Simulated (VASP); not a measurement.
Output of a VASP run:

**OSZICAR**
```
...
DAV:   1     0.162571979160E+03    0.16257E+03   -0.11436E+04  1112   0.112E+03
DAV:   2     0.133309870756E+00   -0.16244E+03   -0.15960E+03  1384   0.291E+02
DAV:   3    -0.888654556529E+01   -0.90199E+01   -0.90067E+01  1262   0.724E+01
DAV:   4    -0.897631040861E+01   -0.89765E-01   -0.89750E-01  1499   0.740E+00
DAV:   5    -0.897758157068E+01   -0.12712E-02   -0.12711E-02  1414   0.798E-01    0.896E+00
DAV:   6    -0.846249328159E+01    0.51509E+00   -0.11458E+00  1492   0.155E+01    0.720E+00
DAV:   7    -0.842644655101E+01    0.36047E-01   -0.34337E-01  1383   0.489E+00    0.322E+00
DAV:   8    -0.842388728237E+01    0.25593E-02   -0.72021E-02  1317   0.351E+00    0.621E-01
DAV:   9    -0.842287430825E+01    0.10130E-02   -0.68912E-03  1319   0.126E+00    0.205E-01
DAV:  10    -0.842300338032E+01   -0.12907E-03   -0.75444E-04  1314   0.204E-01    0.396E-02
DAV:  11    -0.842299526160E+01    0.81187E-05   -0.15066E-04  1354   0.174E-01    0.264E-02
DAV:  12    -0.842301162051E+01   -0.16359E-04   -0.22489E-05  1383   0.388E-02    0.761E-03
DAV:  13    -0.842301187549E+01   -0.25499E-06   -0.57552E-07  1169   0.737E-03
   1 F= -.84230119E+01 E0= -.84230119E+01  d E =-.842301E+01
       N       E                     dE             d eps       ncg     rms          rms(c)
DAV:   1    -0.842351122373E+01   -0.49960E-03   -0.14484E-02  1113   0.117E+00    0.148E-01
DAV:   2    -0.842313916014E+01    0.37206E-03   -0.11721E-03  1239   0.388E-01    0.488E-02
DAV:   3    -0.842309326680E+01    0.45893E-04   -0.12913E-04  1333   0.112E-01    0.394E-02
DAV:   4    -0.842309063240E+01    0.26344E-05   -0.11256E-05  1289   0.271E-02    0.935E-03
DAV:   5    -0.842309128903E+01   -0.65663E-06   -0.82762E-07   605   0.111E-02
   2 F= -.84230913E+01 E0= -.84230913E+01  d E =-.794135E-04
       N       E                     dE             d eps       ncg     rms          rms(c)
DAV:   1    -0.842481303772E+01   -0.17224E-02   -0.57225E-02  1107   0.233E+00    0.293E-01
DAV:   2    -0.842335712160E+01    0.14559E-02   -0.46286E-03  1235   0.774E-01    0.966E-02
DAV:   3    -0.842317657853E+01    0.18054E-03   -0.50849E-04  1286   0.223E-01    0.785E-02
DAV:   4    -0.842316121903E+01    0.15360E-04   -0.44780E-05  1306   0.540E-02    0.182E-02
DAV:   5    -0.842316198649E+01   -0.76746E-06   -0.36021E-06  1194   0.223E-02
   3 F= -.84231620E+01 E0= -.84231620E+01  d E =-.150111E-03
       N       E                     dE             d eps       ncg     rms          rms(c)
DAV:   1    -0.842320313665E+01   -0.41918E-04   -0.42550E-03  1098   0.365E-01    0.360E-02
DAV:   2    -0.842321348508E+01   -0.10348E-04   -0.17191E-04  1386   0.904E-02    0.123E-02
DAV:   3    -0.842321254649E+01    0.93858E-06   -0.22410E-06  1251   0.135E-02
   4 F= -.84232125E+01 E0= -.84232125E+01  d E =-.505600E-04
       N       E                     dE             d eps       ncg     rms          rms(c)
DAV:   1    -0.842321463132E+01   -0.11462E-05   -0.37670E-02  1094   0.108E+00    0.104E-01
DAV:   2    -0.842330431850E+01   -0.89687E-04   -0.15005E-03  1391   0.269E-01    0.363E-02
DAV:   3    -0.842329585489E+01    0.84636E-05   -0.19884E-05  1402   0.400E-02    0.248E-02
DAV:   4    -0.842329310265E+01    0.27522E-05   -0.12265E-05  1264   0.249E-02    0.784E-03
DAV:   5    -0.842329347051E+01   -0.36787E-06   -0.13302E-06   682   0.938E-03
   5 F= -.84232935E+01 E0= -.84232935E+01  d E =-.131484E-03
```

### OUTCAR
```
------------------------ aborting loop because EDIFF is reached ----------------------------------------
  FORCE on cell =-STRESS in cart. coord.  units (eV):
  Direction    XX          YY          ZZ          XY          YZ          ZX
  --------------------------------------------------------------------------------------
  Total        0.0059554      0.0059554     -0.0389941      0.0000000     -0.0000000      0.0000000
  in kB        0.1247525      0.1247525     -0.8168470      0.0000000     -0.0000000      0.0000000
  external PRESSURE =      -0.1891140 kB  Pullay stress =       0.0000000 kB
  volume of cell :       76.48
      direct lattice vectors                 reciprocal lattice vectors
     1.908526079  1.101888422  6.061530850     0.261982273  0.151255529  0.054991601
    -1.908526079  1.101888422  6.061530850    -0.261982273  0.151255529  0.054991601
     0.000000000 -2.203775861  6.061530851     0.000000000 -0.302511058  0.054991625
  FREE ENERGIE OF THE ION-ELECTRON SYSTEM (eV)
  ---------------------------------------------------
  free  energy   TOTEN  =        -8.4232934705 eV

  energy  without entropy=       -8.4232934705  energy(sigma->0) =       -8.42329347

 reached required accuracy - stopping structural energy minimisation
```
(Selected blocks of OUTCAR.)

File POSCAR:
```
CdCl2
1
    1.9126555136     1.1042725535     6.0639070485
   -1.9126555136     1.1042725535     6.0639070485
    0.0000000000    -2.2085441220     6.0639070498
Cd Cl
1 2
Direct
  0.0000000000   0.0000000000   0.0000000000
  0.7450569509   0.7450569509   0.7450569509
  0.2549430491   0.2549430491   0.2549430491
```

Q: Reconstruct the remaining input files.

A: This is not unique; one that fits is the input of the run itself, PBEsol GGA, plane waves, VASP's PBE PAW potentials (set 64).

### KPOINTS
```
Automatic mesh
0
Gamma
6 6 6
0 0 0
```

INCAR:
```
LCHARG  =  .FALSE.
PREC  =  Accurate
GGA  =  PS   ! PBEsol
NSW  =  60
EDIFFG  =  -0.02   ! ionic stop
SYSTEM  =  CdCl2
LREAL  =  .FALSE.   ! projection in real space or not
NELM  =  100   ! most electronic steps
ISIF  =  3
ISMEAR  =  0   ! Gaussian
LMAXMIX  =  4   ! l cut-off of mixed one-centre charges
EDIFF  =  1E-6   ! SCF stop (eV)
LASPH  =  .TRUE.   ! aspherical one-centre terms
SIGMA  =  0.05
ALGO  =  Normal
IBRION  =  2   ! conjugate gradients
LWAVE  =  .FALSE.
ENCUT  =  400   ! plane-wave cut-off (eV)
```

POTCAR, in this order: Cd Cl (PBE.64 set). Program: vasp_std.

The structure comes from a computed database's CdCl2 entry (R-3m); how it stands against other phases isn't given here. This run relaxes it. Symmetry was kept, so distortions that lower it aren't found. The start is the result of an earlier pass.
